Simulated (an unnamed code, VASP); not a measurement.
## AsN (honeycomb AsN bilayer, AB) in two plane-wave programs

Wanted: the spread between two codes on one cell, functional and k mesh. The cell is taken from a series of runs on this material, whose earlier steps may have relaxed, scaled, displaced or heated it; both programs get it as it stands.

Program: the unnamed code. Level of theory: plane waves, with VASP 6.6.1 beside it; LDA and PBE, spin-orbit coupling. Results are calculated unless marked as measured.

**1. Starting point**

The cell holds 4 atoms: 2 N and 2 As. Its edges and angles: a = 2.912 Å, b = 2.912 Å, c = 23.084 Å, α = 90.0°, β = 90.0°, γ = 120.0°. Vacuum lies along c.

**2. The unnamed code: single point, LDA**

The unnamed code runs on its default PAW (the set named soft_2) files.

With cell and atoms fixed, the geometry can't cause a difference; cores, projectors, grids and the points listed under the comparison can.

input.yaml reads:

```yaml
crystal:
  lattice:
    - [2.9123855612, 0.0, 0.0]
    - [-1.4561927806, 2.5221998816, 0.0]
    - [0.0, 0.0, 23.083711732]
  atoms:
    - { symbol: "N", position: [0.6666666667, 0.3333333333, 0.3898853055] }
    - { symbol: As, position: [0.3333333333, 0.6666666667, 0.4301329073] }
    - { symbol: "N", position: [0.0, 0.0, 0.5695846636] }
    - { symbol: As, position: [0.6666666667, 0.3333333333, 0.6101146945] }
kpoints:
  mp_grid: { grid: [18, 18, 1] }
  band_path:
    path: [[0, 0, 0], [0.5, 0, 0], [0.33333333, 0.33333333, 0], [0, 0, 0]]
    npoints: 16
hamiltonian:
  xc: lda
scf:
  occupations: { method: fermi_dirac, width: 0.05 }
  convergence: { dr2_threshold: 1.0e-10 }
efield:
  axis: 3
  dipole_correction: true
  ramp_position: 0.97
  ramp_width: 0.06
  amplitude: 0
output:
  dos: { projected: true, e_range: [-6, 5] }
  bader: true
  write_potential: true
  write_density: true
  volumetric_format: npy
  elf: true
```

Started as:

```sh
> dft run input.yaml --threads 2 --pin off --max-ram 3072MiB --backend cpu --events-out ev --progress --plain --runs-dir out
```

Numbers of over 12 decimals in the logs are rounded to 6 here.

The log of the run:

```text
Engine: dft, aarch64-unknown-linux-gnu
Pseudopotentials: kind: paw
Pseudopotential: N, paw, valence charge 5, recommended cutoff 420 eV (normal), N.paw
Pseudopotential: As, paw, valence charge 15, recommended cutoff 420 eV (normal), As.paw
Functional definition: SPW92
  exchange = slater_x
  correlation = pw_c
Crystal: 4 atoms, lattice volume = 169.564 Å³
Basis set: ecut = 420 eV, 3293 PW (Γ)
Bands: 24, of which v1, the nominal top of the filled ones, is band 20 counted from 1 (19 counted from 0)
Symmetry: 6 space group operations
Space group: P3m1 (ITA 156), of the structure as read, at distance tolerance 5.5e-5 Å
k-points: 37 of 324 (time reversal used)
Non-local potential: N, projectors of the file, l = 0: 2, l = 1: 2, l = 2: 1
Non-local potential: As, projectors of the file, l = 0: 2, l = 1: 2, l = 2: 3, l = 3: 1
PAW form: soft (Blöchl's): semilocal exchange-correlation on the pseudo side does not see the compensation charge
PAW frozen core: N, regenerated for the run's functional, and the local potential with it (the file was generated under x = pbe(κ = 0.804, μ = 0.219515), c = pbe(β = 0.066725))
PAW frozen core: As, regenerated for the run's functional, and the local potential with it (the file was generated under x = pbe(κ = 0.804, μ = 0.219515), c = pbe(β = 0.066725))
PAW one-centre angular grid: N, 110 points (default); XC on 64 Gauss nodes
PAW one-centre angular grid: As, 590 points (default); XC on 64 Gauss nodes
Initial density: superposition of atomic densities (neutral atoms: chi_scale 0, normalization atom), corrected by the library's trained network
Initial wavefunctions: pseudopotential atomic-orbital guess
Functional: x = slater, c = lda
SCF iter   1: F=—  HF=-10292.641363 eV  |F-HF|=—  |Δ(HF+E_count)|=         —  Δρ=7.30e-3  dr2=2.01e-1  ethr=1.77e-3  p=0.025 e·Å  D=2.65e-2 V/Å  ΔV_dip=-0.61 eV  dr2_dipole=4.18e-2  V_vac-E_F(+/−)=5.31/5.92 eV  ⟨swp⟩=8.7  Hψ=4517  notcnv=0
efield: sawtooth ramp at fractional position 0.9700 (set: `efield.ramp_position`, or a place that a band, a saddle search or an elastic batch's reference lends), width 0.0600; the density the first Hamiltonian is built on has a dipole p = 0.025 e·Å; the dipole correction subtracts the counter field D = 2.65e-2 V/Å, which shifts the + side's vacuum level by -0.61 eV against the − side's; the planar-averaged density in the ramp window peaks in size at 2.0e-5 e/Å³
preconditioner: auto → none  [insulator: Δε(μ)=1.279 eV  Ē_g=11.188 eV  σ=0.050 eV  W_gap=1.00  n_scr=14 (ndim 8)  ℏωp=12.8 eV  f_vac=0.635  D(μ)=0.00/eV (n_scr^D=0)  ε∞_Penn≈2.3]
SCF iter   2: F=—  HF=-10292.671597 eV  |F-HF|=—  |Δ(HF+E_count)|=   3.02e-2  Δρ=1.15e-2  dr2=2.95e0  ethr=5.03e-4  p=0.165 e·Å  D=1.76e-1 V/Å  ΔV_dip=-4.06 eV  dr2_dipole=1.00e0  V_vac-E_F(+/−)=3.58/7.64 eV  ⟨swp⟩=3.2  Hψ=1813  notcnv=0  recentre
preconditioner: auto → LDOS  [metal: Δε(μ)=0.005 eV  Ē_g=10.805 eV  σ=0.050 eV  W_gap=0.02  n_scr=14 (ndim 8)  ℏωp=12.8 eV  f_vac=0.634  D(μ)=3.08/eV (n_scr^D=12)  β→1.0]
SCF iter   3: F=—  HF=-10292.606501 eV  |F-HF|=—  |Δ(HF+E_count)|=   6.51e-2  Δρ=4.43e-3  dr2=1.08e-1  ethr=5.03e-4  p=0.051 e·Å  D=5.49e-2 V/Å  ΔV_dip=-1.27 eV  dr2_dipole=2.73e-2  V_vac-E_F(+/−)=5.03/6.29 eV  ⟨swp⟩=3.1  Hψ=1728  notcnv=0
SCF iter   4: F=—  HF=-10292.575751 eV  |F-HF|=—  |Δ(HF+E_count)|=   3.08e-2  Δρ=1.83e-3  dr2=4.92e-2  ethr=2.71e-4  p=0.091 e·Å  D=9.74e-2 V/Å  ΔV_dip=-2.25 eV  dr2_dipole=2.09e-2  V_vac-E_F(+/−)=4.64/6.88 eV  ⟨swp⟩=2.6  Hψ=1510  notcnv=0
SCF iter   5: F=—  HF=-10292.570154 eV  |F-HF|=—  |Δ(HF+E_count)|=   5.60e-3  Δρ=1.08e-3  dr2=2.61e-2  ethr=1.23e-4  p=0.107 e·Å  D=1.14e-1 V/Å  ΔV_dip=-2.63 eV  dr2_dipole=9.58e-3  V_vac-E_F(+/−)=4.51/7.14 eV  ⟨swp⟩=2.2  Hψ=1104  notcnv=0
SCF iter   6: F=—  HF=-10292.565770 eV  |F-HF|=—  |Δ(HF+E_count)|=   4.38e-3  Δρ=9.86e-4  dr2=1.29e-2  ethr=6.52e-5  p=0.119 e·Å  D=1.27e-1 V/Å  ΔV_dip=-2.94 eV  dr2_dipole=4.03e-3  V_vac-E_F(+/−)=4.37/7.32 eV  ⟨swp⟩=2.1  Hψ=1062  notcnv=0
SCF iter   7: F=—  HF=-10292.564289 eV  |F-HF|=—  |Δ(HF+E_count)|=   1.48e-3  Δρ=6.98e-4  dr2=8.22e-3  ethr=3.23e-5  p=0.123 e·Å  D=1.32e-1 V/Å  ΔV_dip=-3.04 eV  dr2_dipole=2.82e-3  V_vac-E_F(+/−)=4.35/7.38 eV  ⟨swp⟩=1.5  Hψ=1178  notcnv=0
SCF iter   8: F=—  HF=-10292.562859 eV  |F-HF|=—  |Δ(HF+E_count)|=   1.43e-3  Δρ=4.15e-4  dr2=2.43e-3  ethr=2.05e-5  p=0.129 e·Å  D=1.38e-1 V/Å  ΔV_dip=-3.18 eV  dr2_dipole=7.63e-4  V_vac-E_F(+/−)=4.28/7.45 eV  ⟨swp⟩=1.7  Hψ=969  notcnv=0
SCF iter   9: F=—  HF=-10292.562365 eV  |F-HF|=—  |Δ(HF+E_count)|=   4.94e-4  Δρ=3.42e-5  dr2=2.27e-6  ethr=6.07e-6  p=0.134 e·Å  D=1.43e-1 V/Å  ΔV_dip=-3.30 eV  dr2_dipole=2.59e-8  V_vac-E_F(+/−)=4.22/7.52 eV  ⟨swp⟩=2.0  Hψ=1057  notcnv=0
SCF iter  10: F=—  HF=-10292.562376 eV  |F-HF|=—  |Δ(HF+E_count)|=   1.09e-5  Δρ=1.83e-5  dr2=5.59e-6  ethr=5.66e-9  p=0.134 e·Å  D=1.43e-1 V/Å  ΔV_dip=-3.29 eV  dr2_dipole=1.50e-6  V_vac-E_F(+/−)=4.22/7.51 eV  ⟨swp⟩=3.2  Hψ=1955  notcnv=0
SCF iter  11: F=—  HF=-10292.562376 eV  |F-HF|=—  |Δ(HF+E_count)|=   6.47e-7  Δρ=3.25e-6  dr2=2.92e-8  ethr=5.66e-9  p=0.134 e·Å  D=1.43e-1 V/Å  ΔV_dip=-3.30 eV  dr2_dipole=1.04e-9  V_vac-E_F(+/−)=4.22/7.52 eV  ⟨swp⟩=2.0  Hψ=1078  notcnv=0
SCF iter  12: F=—  HF=-10292.562376 eV  |F-HF|=—  |Δ(HF+E_count)|=   2.58e-8  Δρ=2.01e-6  dr2=3.43e-8  ethr=7.30e-11  p=0.134 e·Å  D=1.43e-1 V/Å  ΔV_dip=-3.30 eV  dr2_dipole=1.02e-8  V_vac-E_F(+/−)=4.22/7.52 eV  ⟨swp⟩=3.1  Hψ=1625  notcnv=0
SCF iter  13: F=—  HF=-10292.562376 eV  |F-HF|=—  |Δ(HF+E_count)|=   3.23e-9  Δρ=7.07e-7  dr2=4.77e-9  ethr=7.30e-11  p=0.134 e·Å  D=1.43e-1 V/Å  ΔV_dip=-3.30 eV  dr2_dipole=1.50e-9  V_vac-E_F(+/−)=4.22/7.52 eV  ⟨swp⟩=2.0  Hψ=1045  notcnv=0
SCF iter  14: F=—  HF=-10292.562376 eV  |F-HF|=—  |Δ(HF+E_count)|=  4.89e-10  Δρ=2.50e-7  dr2=7.83e-10  ethr=1.19e-11  p=0.134 e·Å  D=1.43e-1 V/Å  ΔV_dip=-3.30 eV  dr2_dipole=2.31e-10  V_vac-E_F(+/−)=4.22/7.52 eV  ⟨swp⟩=2.0  Hψ=1009  notcnv=0
SCF iter  15: F=-10292.562376 eV  HF=-10292.562376 eV  |F-HF|=1.09e-11  |Δ(HF+E_count)|=  1.35e-10  Δρ=2.63e-8  dr2=9.01e-13  ethr=1.00e-12  p=0.134 e·Å  D=1.43e-1 V/Å  ΔV_dip=-3.30 eV  dr2_dipole=1.12e-16  V_vac-E_F(+/−)=4.22/7.52 eV  ⟨swp⟩=3.3  Hψ=2886  notcnv=0
SCF 1 converged in 15 iterations: F = -10292.562376 eV  dr2 = 9.01e-13
  greatest PAW one-centre occupation: 1.000 electrons in one spin orbital (limit 2), on the As atom at site 3 (counted from 0), in its partial waves of l = 2
NSCF: frozen V_eff on 49 k-points
efield: sawtooth ramp at fractional position 0.9700 (kept from the solve that this one continues, or follows in the run), width 0.0600; the density the first Hamiltonian is built on has a dipole p = 0.134 e·Å; the dipole correction subtracts the counter field D = 1.43e-1 V/Å, which shifts the + side's vacuum level by -3.30 eV against the − side's; the planar-averaged density in the ramp window peaks in size at 6.7e-7 e/Å³
WARN: The output density's exchange-correlation potential varies sharply where the density is thin. Do not read a vacuum level from v_tot or v_xc, or from such a field of the output density. On a cell that repeats whose density bears no net charge and no dipole along the vacuum's axis use v_es (v_loc + v_h of the components); under efield.dipole_correction with no amplitude use v_es + v_field, which holds any externa [...]
SCF converged after 15 iterations
Free energy (F): -10292.562376 eV
Harris-Foulkes:  -10292.562376 eV  (|F-HF|=1.09e-11)
Internal energy: -10292.560082 eV  (E = F + TS)
E sigma→0 (E₀):  -10292.561229 eV
Entropy (-TS):   -0.002294 eV (-0.573 meV/atom)
Fermi energy:    -0.646955 eV
Dipole field:    D = 0.142809 V/Å  (p = 0.133822 e·Å, saw-weighted, corrected)
Work function:   Φ+ = 4.2191 eV   Φ− = 7.5157 eV
Levels:          The Fermi level and band energies are counted from a zero that moves with the ramp; work functions are not
--- Per-component energies (eV) ---
  E_band       = -918.049963
  E_kinetic    = 463.867997
  E_local      = -39072.407101  (includes V_loc(G=0)·N_el)
  E_nonlocal   = -1232.115193
  E_hartree    = 19410.910241
  E_xc         = -275.352639
  E_vxc        = -309.213772  (∫ρ·V_xc dr)
  E_paw        = -3744.553720  (= ΣΔE_a)
  E_vpaw       = 411.300508  (= ΣTr[D̂ρ^β])
  E_aug_tail   = 0.000186  (compensation charges beyond the density's cutoff)
  E_efield     = 0.009556  (sawtooth field / dipole correction)
  E_vefield    = -1.303023  (∫n·V_field dr)
  E_ewald      = 14152.770043
  E_core_change = 4.310548  (= ΣΔE_core)
  E_smearing   = -0.002294  (= −TS)
  E_closure    = 0.000000  (closes the sum)
  Σ components = -10292.562376   (vs F -10292.562376, Δ=0.00e0)
--- Band table (eV; the first three rows and the last of 37) ---
  k-point 0: bands = [... 16 lower, -3.2028, -2.6272, -2.6272, -1.2147, 0.4539, 2.2764, 3.2684, 4.2104]
  k-point 1: bands = [... 16 lower, -3.1254, -3.0063, -2.7055, -1.1353, 0.7050, 2.5170, 3.3464, 3.9620]
  k-point 2: bands = [... 16 lower, -3.8786, -2.9815, -2.9206, -1.0128, 1.2237, 2.9755, 3.3349, 3.6825]
  k-point 36: bands = [... 16 lower, -4.9436, -3.7740, -3.3630, -2.2855, 0.2381, 1.7183, 2.9996, 4.3706]
--- Bader charges: 4 sites ---
  site symbol  charge [e]  shift [e]
     0      N     -1.1665     0.0115
     1     As      1.1935     0.0115
     2      N     -1.1805     0.0114
     3     As      1.1535     0.0114
  estimated error of the sums over rays = 4.3e-4 e
```

The job ended after 62 s (2 threads of Arm Neoverse N1, shared host).

**3. VASP: single point, LDA**

The same cell, functional (in two slightly different forms), mesh and smearing now go to VASP, with its own data sets.

Lines of VASP's logs that name or quote its potential files are left out.

INCAR reads:

```
SYSTEM = AsN
PREC = Accurate
ENCUT = 520
EDIFF = 1E-06
NELM = 120
ISMEAR = -1
SIGMA = 0.05
LREAL = .FALSE.
ALGO = Normal
GGA = PW92
NBANDS = 16
LORBIT = 11
LWAVE = .FALSE.
LCHARG = .FALSE.
ISIF = 2
LDIPOL = .TRUE.
IDIPOL = 3
DIPOL = 0.5 0.5 0.5
LVHAR = .TRUE.
LASPH = .TRUE.
GGA_COMPAT = .FALSE.
EFERMI = MIDGAP
NELMDL = -8
KPAR = 2
```

POSCAR reads:

```
AsN
1.0
    2.9123855612      0.0000000000      0.0000000000
   -1.4561927806      2.5221998816      0.0000000000
    0.0000000000      0.0000000000     23.0837117320
N As
2 2
Direct
    0.6666666667      0.3333333333      0.3898853055
    0.0000000000      1.0000000000      0.5695846636
    0.3333333334      0.6666666666      0.4301329073
    0.6666666667      0.3333333333      0.6101146945
```

KPOINTS reads:

```
Automatic mesh
0
Gamma
18 18 1
0 0 0
```

Potentials, in the order of the species: N and As (LDA family, release 64).

Started as:

```sh
> mpirun -np 2 vasp_std
```

The log of the run:

```text
[banner, memory and clock lines left out]
running    2 mpi-ranks, on    1 nodes
 distrk:  each k-point on    1 cores,    2 groups
 distr:  one band on    1 cores,    1 groups

 POSCAR found type information on POSCAR N As
 POSCAR found :  2 types and       4 ions
|                                                                             |
|               ----> ADVICE to this user running VASP <----                  |
|                                                                             |
|     You enforced a specific xc type in the INCAR file but a different       |
|     [... a line on the potential file left out ...]
|     I HOPE YOU KNOW WHAT YOU ARE DOING!                                     |
|                                                                             |

 LDA part: xc-table for (Slater(with rela. corr.)+PW92), standard interpolation
 POSCAR, INCAR and KPOINTS ok, starting setup
 FFT: planning ... GRIDC
 FFT: planning ... GRID_SOFT
 FFT: planning ... GRID
 WAVECAR not read
 entering main loop
       N       E                     dE             d eps       ncg     rms          rms(c)
DAV:   1     0.148910039656E+03    0.14891E+03   -0.75892E+03  1184   0.955E+02
DAV:   2    -0.947892041682E+01   -0.15839E+03   -0.14893E+03  1736   0.195E+02
DAV:   3    -0.295878314637E+02   -0.20109E+02   -0.19890E+02  1688   0.830E+01
DAV:   4    -0.299650659386E+02   -0.37723E+00   -0.37647E+00  1544   0.131E+01
DAV:   5    -0.299704113028E+02   -0.53454E-02   -0.53358E-02  1648   0.145E+00
DAV:   6    -0.299705234443E+02   -0.11214E-03   -0.11214E-03  1632   0.203E-01
DAV:   7    -0.299705268722E+02   -0.34279E-05   -0.34279E-05  1680   0.309E-02
DAV:   8    -0.299705269957E+02   -0.12347E-06   -0.12342E-06  1328   0.560E-03    0.125E+01
DAV:   9    -0.267407215830E+02    0.32298E+01   -0.18464E+01  1656   0.324E+01    0.547E+00
DAV:  10    -0.265664236303E+02    0.17430E+00   -0.46892E+00  1536   0.131E+01    0.343E+00
DAV:  11    -0.264914433710E+02    0.74980E-01   -0.48252E-01  1472   0.487E+00    0.951E-01
DAV:  12    -0.264823893399E+02    0.90540E-02   -0.49145E-02  1616   0.143E+00    0.206E-01
DAV:  13    -0.264823643867E+02    0.24953E-04   -0.50753E-03  1560   0.505E-01    0.817E-02
DAV:  14    -0.264824740375E+02   -0.10965E-03   -0.75290E-04  1720   0.169E-01    0.327E-02
DAV:  15    -0.264826088879E+02   -0.13485E-03   -0.88452E-05  1640   0.596E-02    0.171E-02
DAV:  16    -0.264827294391E+02   -0.12055E-03   -0.28456E-05  1528   0.309E-02    0.768E-03
DAV:  17    -0.264828208144E+02   -0.91375E-04   -0.12340E-05  1448   0.160E-02    0.360E-03
DAV:  18    -0.264828753727E+02   -0.54558E-04   -0.55758E-06  1464   0.968E-03    0.275E-03
DAV:  19    -0.264829415176E+02   -0.66145E-04   -0.17117E-05  1424   0.124E-02    0.155E-03
DAV:  20    -0.264829470041E+02   -0.54865E-05   -0.77747E-07  1328   0.348E-03    0.749E-04
DAV:  21    -0.264829508833E+02   -0.38792E-05   -0.47190E-07  1000   0.233E-03    0.419E-04
DAV:  22    -0.264829520895E+02   -0.12061E-05   -0.51179E-08  1088   0.938E-04    0.320E-04
DAV:  23    -0.264829556544E+02   -0.35649E-05   -0.37916E-07  1192   0.139E-03    0.254E-04
DAV:  24    -0.264829560622E+02   -0.40782E-06   -0.24279E-08  1136   0.491E-04
   1 F= -.26482956E+02 E0= -.26481788E+02  d E =-.233527E-02
```

Parts of OUTCAR (step 3):

```text
ion  position               nearest neighbor table
   1  0.667  0.333  0.390-   3 1.92   3 1.92   3 1.92
   2  0.000  0.000  0.570-   4 1.92   4 1.92   4 1.92
   3  0.333  0.667  0.430-   1 1.92   1 1.92   1 1.92
   4  0.667  0.333  0.610-   2 1.92   2 1.92   2 1.92

  LATTYP: Found a hexagonal cell.
 ALAT       =     2.9123855612
 C/A-ratio  =     7.9260493664

 Subroutine GETGRP returns: Found  6 space group operations
 (whereof  6 operations were pure point group operations)

The static configuration has the point symmetry C_3v.

 Found     37 irreducible k-points:

   k-points           NKPTS =     37   k-points in BZ     NKDIM =     37   number of bands    NBANDS=     16

   dimension x,y,z NGX =    24 NGY =   24 NGZ =  180
   dimension x,y,z NGXF=    48 NGYF=   48 NGZF=  360

   ENCUT  =  520.0 eV  38.22 Ry    6.18 a.u.   5.42  5.42 42.92*2*pi/ulx,y,z

   NELECT =      20.0000    total number of electrons

 k-points in reciprocal lattice and weights: Automatic mesh
   0.00000000  0.00000000  0.00000000       0.003
   0.05555556  0.00000000  0.00000000       0.019
   0.11111111  0.00000000  0.00000000       0.019
   0.16666667 -0.00000000  0.00000000       0.019
   0.22222222 -0.00000000  0.00000000       0.019
   0.27777778  0.00000000  0.00000000       0.019
   0.33333333 -0.00000000  0.00000000       0.019
   0.38888889 -0.00000000  0.00000000       0.019
   0.44444444 -0.00000000  0.00000000       0.019
[...]
0.33333333  0.27777778  0.00000000       0.037
   0.33333333  0.33333333  0.00000000       0.006

 dipolmoment           0.000000      0.000000     -0.131679 electrons x Angstroem

 average (electrostatic) potential at core
       1 -70.5055       2 -71.9749       3 -60.6032       4 -62.0389

 E-fermi :  -2.1691

 k-point     1 :       0.0000    0.0000    0.0000
  band No.  band energies     occupation
    ...
      6      -5.6243      2.00000
      7      -4.7130      2.00000
      8      -4.1905      2.00000
      9      -4.1905      2.00000
     10      -2.7462      1.99998
     11      -1.0629      0.00000
     12       0.7291      0.00000
     13       1.7707      0.00000
     14       2.6982      0.00000
     15       2.6982      0.00000
    ...

 k-point     2 :       0.0556    0.0000    0.0000
  band No.  band energies     occupation
    ...
      6      -5.7022      2.00000
      7      -4.6372      2.00000
      8      -4.5678      2.00000
      9      -4.2688      2.00000
     10      -2.6653      1.99990
     11      -0.8116      0.00000
     12       0.9697      0.00000
     13       1.8480      0.00000
     14       2.4499      0.00000
     15       2.7685      0.00000
    ...

 k-point     3 :       0.1111    0.0000    0.0000
  band No.  band energies     occupation
    ...
      6      -5.9165      2.00000
      7      -5.4443      2.00000
      8      -4.4888      2.00000
      9      -4.4839      2.00000
     10      -2.5400      1.99880
     11      -0.2913      0.00000
     12       1.4340      0.00000
     13       1.8232      0.00000
     14       2.1780      0.00000
     15       2.9482      0.00000
    ...

  Total        0.3813882      0.3813882      0.2489091      0.0000000     -0.0000000      0.0000000
  in kB        3.6036600      3.6036600      2.3518916      0.0000000     -0.0000000      0.0000000
  external PRESSURE =       3.1864039 kB  Pullay stress =       0.0000000 kB

  energy-cutoff  :      520.00
  volume of cell :      169.56
      direct lattice vectors                 reciprocal lattice vectors
     2.912385561  0.000000000  0.000000000     0.343361131  0.198239641  0.000000000
    -1.456192781  2.522199882  0.000000000     0.000000000  0.396479283  0.000000000
     0.000000000  0.000000000 23.083711732     0.000000000  0.000000000  0.043320589

 POSITION                                       TOTAL-FORCE (eV/Angst)
 -----------------------------------------------------------------------------------
      1.45619      0.84073      9.00000        -0.000000     -0.000000     -0.144078
      0.00000      0.00000     13.14813         0.000000      0.000000     -0.144320
      0.00000      1.68147      9.92906        -0.000000     -0.000000      0.143603
      1.45619      0.84073     14.08371         0.000000     -0.000000      0.144796
 -----------------------------------------------------------------------------------
    total drift:                               -0.000000     -0.000000      0.000418

  FREE ENERGIE OF THE ION-ELECTRON SYSTEM (eV)
  ---------------------------------------------------
  free  energy   TOTEN  =       -26.4829560622 eV

  energy  without entropy=      -26.4806207897  energy(sigma->0) =      -26.48178843

 vacuum level on the upper side and lower side of the slab         2.089         5.335

 total charge
# of ion       s       p       d       tot
------------------------------------------
    1        1.282   2.357   0.000   3.639
    2        1.284   2.352   0.000   3.636
    3        1.270   1.385   0.142   2.798
    4        1.269   1.387   0.142   2.798
--------------------------------------------------
tot          5.105   7.481   0.284  12.870

[... 3 further parts left out ...]
```

The gap is read on the k-mesh alone, so it is an upper bound where the band edges lie off the mesh.

**4. Differences**

Known differences besides the potentials themselves: the data sets hold 40 valence electrons in the unnamed code (on its default PAW (the set named soft_2) files) and 20 in VASP; the cutoff is 420 eV in the unnamed code and 520 eV in VASP; VASP's log shows a relativistic correction to its local exchange, the unnamed code's none. Total energies have different zeros and are not compared.

Both answers:

```tsv
quantity	unnamed code	VASP	difference
gap on the k mesh (eV)	0.305	0.301	+0.003
```

A gap on the mesh is an upper bound, since the band edges may lie between its points. Where the cell holds vacuum, a pressure given here is an average over it and none of the material.

(Part 1 of 2 ends here.)

[Lines on the potential files, build, host, timing and source positions are cut from VASP's logs without a mark.]

[Logs are printed without paths, hosts, clocks, repeated set-up lines and the standing remarks that a program may print on its own settings, such as how far it seeks lower states.]

[Hosts, paths, dates, database ids (printed as entryN), source tags and the programs' standing remarks are cut or masked in the printed files.]

[VASP runs that did not converge can be left out without a line of their own.]
